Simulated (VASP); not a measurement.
Method: HSE06 screened hybrid, VASP's PBE PAW potentials (set 64) (plane waves; VASP 6.6.1).

VASP ran on this input.

File KPOINTS:
```
Automatic mesh
0
Gamma
1 1 1
0 0 0
```

INCAR:
```
SYSTEM = Ga37N36
PREC = Normal; ENCUT = 400; LREAL = Auto
LASPH = .TRUE.; ISYM = 0; NELECT = 288.0
EDIFF = 1E-5; NELM = 50; NELMIN = 4
ALGO = Normal; LMAXMIX = 4
ISMEAR = 0; SIGMA = 0.05
GGA = PE; LHFCALC = .TRUE.; AEXX = 0.25
HFSCREEN = 0.2; PRECFOCK = Fast
ISIF = 0
LWAVE = .FALSE.; LCHARG = .FALSE.
```

POSCAR:
```
Ga37N36
1
    4.8683178927    -8.4321738171     0.0000000000
    4.8683178927     8.4321738171     0.0000000000
    0.0000000000     0.0000000000    10.5562839806
Ga N
37 36
Direct
  0.2215128156   0.1099470098   0.2471308532
  0.1097703679   0.2213644596   0.0033439570
  0.2135874022   0.0932025614   0.7639547280
  0.0917838608   0.2126314868   0.4804874381
  0.2214151249   0.4447956538   0.2470168782
  0.1094154738   0.5570839002   0.0044102836
  0.2134392161   0.4530114447   0.7637481496
  0.1097862002   0.5563664805   0.5006024911
  0.2228415710   0.7780618995   0.2506929081
  0.1093530015   0.8853287981   0.0044456228
  0.2213507905   0.7770725073   0.7519046805
  0.1097849362   0.8866448662   0.5007264454
  0.5578938129   0.1086802112   0.2429620473
  0.4451320368   0.2211449037   0.0035403938
  0.5575789273   0.1089300889   0.7500817391
  0.4537195630   0.2115557257   0.4799793735
  0.5557588559   0.4445777971   0.2474935950
  0.4450769545   0.5568234670   0.0034270052
  0.5733607221   0.4529489789   0.7642392265
  0.4533487691   0.5750382283   0.4803598959
  0.5577723730   0.7822818011   0.2430621417
  0.4430659047   0.8880186665   0.9972802086
  0.5575316079   0.7812718228   0.7500297818
  0.4427696200   0.8878635913   0.4997310274
  0.8843680145   0.1087860050   0.2431349647
  0.7786141225   0.2235756749   0.9972703454
  0.8853365178   0.1090314025   0.7499400127
  0.7785210345   0.2235474025   0.4997025352
  0.8882347059   0.4436704092   0.2507378240
  0.7808533128   0.5570054698   0.0047268531
  0.8893202648   0.4451111409   0.7519233485
  0.7788527423   0.5560565324   0.5007876304
  0.8882625031   0.7779192249   0.2508031983
  0.7784750765   0.8881582319   0.9973893804
  0.8892012189   0.7771631783   0.7519607911
  0.7785298179   0.8880705916   0.4997269946
  0.3343243414   0.3331149944   0.6082304155
  0.2236702019   0.1141316237   0.4404168027
  0.1100623835   0.2216111396   0.1913243542
  0.2216250750   0.1096637767   0.9458714110
  0.1207099095   0.2268342064   0.6853381942
  0.2233965656   0.4428115660   0.4401264987
  0.1104613710   0.5558487373   0.1916849485
  0.2215858575   0.4449218967   0.9457597804
  0.1094940643   0.5568580288   0.6883318520
  0.2224202529   0.7778658578   0.4391410724
  0.1105154101   0.8879683488   0.1917545997
  0.2210547222   0.7770407489   0.9388786674
  0.1094587045   0.8854699092   0.6884589175
  0.5610372301   0.1053459728   0.4320904162
  0.4447605437   0.2214660154   0.1915519833
  0.5547506872   0.1118590533   0.9359919437
  0.4401727685   0.2261456640   0.6857443138
  0.5510143035   0.4420608972   0.4409134140
  0.4446670966   0.5564784669   0.1914264007
  0.5565975653   0.4447512205   0.9459986785
  0.4398224041   0.5463149541   0.6856158897
  0.5609274258   0.7884752257   0.4322522399
  0.4430742587   0.8881090612   0.1844931551
  0.5546664599   0.7757376997   0.9359563059
  0.4437617430   0.8881934248   0.6874954702
  0.8782403449   0.1056554327   0.4323344483
  0.7784724087   0.2234538659   0.1845139764
  0.8909156539   0.1119926663   0.9358467465
  0.7783315311   0.2227228584   0.6874783593
  0.8881799481   0.4439162913   0.4392108682
  0.7778516909   0.5556050552   0.1920259452
  0.8894120539   0.4455925794   0.9389190021
  0.7807791678   0.5568742317   0.6884371165
  0.8883346626   0.7775507875   0.4392486252
  0.7783506049   0.8882572782   0.1845685302
  0.8893482775   0.7769486790   0.9389883804
  0.7782060702   0.8883491702   0.6874985270
```

POTCAR, in this order: Ga N (PBE.64 set). Program: vasp_gam. Read from the step before: WAVECAR.

What VASP printed:

OUTCAR:
```
 ion  position               nearest neighbor table
   1  0.222  0.110  0.247-  47 1.96  39 1.97  51 1.97  38 2.04  16 3.15   4 3.15  10 3.19   2 3.19
                            14 3.19   9 3.24  33 3.24  17 3.26   5 3.26  12 3.27  25 3.28  13 3.28
   2  0.110  0.221  0.003-  64 1.98  40 1.98  44 1.98  39 1.98  25 3.17   1 3.19   5 3.19   3 3.20
                             7 3.20  34 3.24  26 3.24  18 3.27  14 3.27  10 3.27   6 3.27  27 3.28
   3  0.214  0.093  0.764-  49 1.92  40 1.93  53 2.09  41 2.09  37 2.61  10 3.09  11 3.12  35 3.12
                            14 3.20   2 3.20  15 3.28  27 3.28  12 3.28
   4  0.092  0.213  0.480-  62 1.87  42 1.99  38 1.99  41 2.18  37 2.45  25 3.06  28 3.11  36 3.11
                             5 3.15   1 3.15   8 3.27  12 3.27  27 3.33
   5  0.221  0.445  0.247-  43 1.96  39 1.97  55 1.97  42 2.04  20 3.15   4 3.15   6 3.18   2 3.19
                            18 3.19   9 3.24  29 3.24  17 3.26   1 3.26   8 3.27  25 3.28  21 3.28
   6  0.109  0.557  0.004-  43 1.98  48 1.98  68 1.98  44 1.99   7 3.09   5 3.18  10 3.20  30 3.20
                             9 3.20  29 3.20  26 3.24  22 3.24  11 3.25  31 3.25  18 3.27   2 3.27
   7  0.213  0.453  0.764-  45 1.92  44 1.93  57 2.09  41 2.09  37 2.61   6 3.09  11 3.12  31 3.12
                             2 3.20  18 3.20  27 3.28  23 3.28   8 3.28
   8  0.110  0.556  0.501-  46 1.98  66 1.98  45 1.98  42 2.02  12 3.22  32 3.22  29 3.23  28 3.23
                             9 3.23  24 3.23  31 3.24  11 3.24  20 3.27   4 3.27   5 3.27   7 3.28
   9  0.223  0.778  0.251-  47 1.97  43 1.97  59 1.98  46 1.99  10 3.20   6 3.20  24 3.22   8 3.23
                            12 3.23   1 3.24   5 3.24  21 3.24  13 3.24  22 3.26  29 3.26  33 3.26
  10  0.109  0.885  0.004-  47 1.98  72 1.98  48 1.98  40 1.99   3 3.09   1 3.19   6 3.20   9 3.20
                            30 3.20  33 3.20  34 3.24  22 3.24  35 3.25  11 3.25  14 3.27   2 3.27
  11  0.221  0.777  0.752-  48 1.97  45 1.97  49 1.97  61 1.99   3 3.12   7 3.12  22 3.19  31 3.23
                            35 3.23   8 3.24  12 3.24   6 3.25  10 3.25  24 3.25  15 3.25  23 3.25
  12  0.110  0.887  0.501-  70 1.98  46 1.98  49 1.98  38 2.02   8 3.22  32 3.22  36 3.23  33 3.23
                             9 3.23  24 3.24  35 3.24  11 3.24  16 3.27   4 3.27   1 3.27   3 3.28
...
```

### OSZICAR
```
       N       E                     dE             d eps       ncg     rms          rms(c)
DAV:   1    -0.538007815291E+03   -0.53801E+03   -0.22982E+01   366   0.125E+01    0.974E+00
DAV:   2    -0.538176805247E+03   -0.16899E+00   -0.75159E-01   426   0.151E+00    0.667E+00
DAV:   3    -0.538126759653E+03    0.50046E-01   -0.23185E-02   423   0.428E-01    0.390E+00
DAV:   4    -0.538106234880E+03    0.20525E-01   -0.17802E-02   417   0.272E-01    0.220E+00
DAV:   5    -0.538100072033E+03    0.61628E-02   -0.38335E-03   426   0.122E-01    0.123E+00
DAV:   6    -0.538097782457E+03    0.22896E-02   -0.95688E-04   426   0.726E-02    0.685E-01
DAV:   7    -0.538097016202E+03    0.76626E-03   -0.35721E-04   423   0.466E-02    0.381E-01
DAV:   8    -0.538096762808E+03    0.25339E-03   -0.10757E-04   426   0.277E-02    0.212E-01
DAV:   9    -0.538096683737E+03    0.79072E-04   -0.50949E-05   390   0.181E-02    0.116E-01
DAV:  10    -0.538096662058E+03    0.21679E-04   -0.14553E-05   264   0.100E-02    0.640E-02
DAV:  11    -0.538096657316E+03    0.47422E-05   -0.66695E-06   219   0.578E-03
   1 F= -.53809666E+03 E0= -.53809666E+03  d E =-.939949E-14
```

**OUTCAR**
```
------------------------ aborting loop because EDIFF is reached ----------------------------------------
  volume of cell :      866.68
      direct lattice vectors                 reciprocal lattice vectors
     4.868317893 -8.432173817  0.000000000     0.102704879 -0.059296690  0.000000000
     4.868317893  8.432173817  0.000000000     0.102704879  0.059296690  0.000000000
     0.000000000  0.000000000 10.556283981     0.000000000  0.000000000  0.094730305
  FREE ENERGIE OF THE ION-ELECTRON SYSTEM (eV)
  ---------------------------------------------------
  free  energy   TOTEN  =      -538.0966573157 eV

  energy  without entropy=     -538.0966573157  energy(sigma->0) =     -538.09665732

  exchange ACFDT corr.  =         0.00000000  see jH, gK, PRB 81, 115126
```
(Selected blocks of OUTCAR.)

The cell is charged, with a uniform compensating background. The supercell is sampled at Γ alone, which is coarse: total energies, pressure and levels can be off, energies of defects by several tenths of an eV.

The cell is a supercell with a defect, built from GaN (wurtzite): Ga_i, charge +3. The cell's shape comes from a PBE relaxation. The run is not spin-polarised, so no state with unpaired spins was tried.
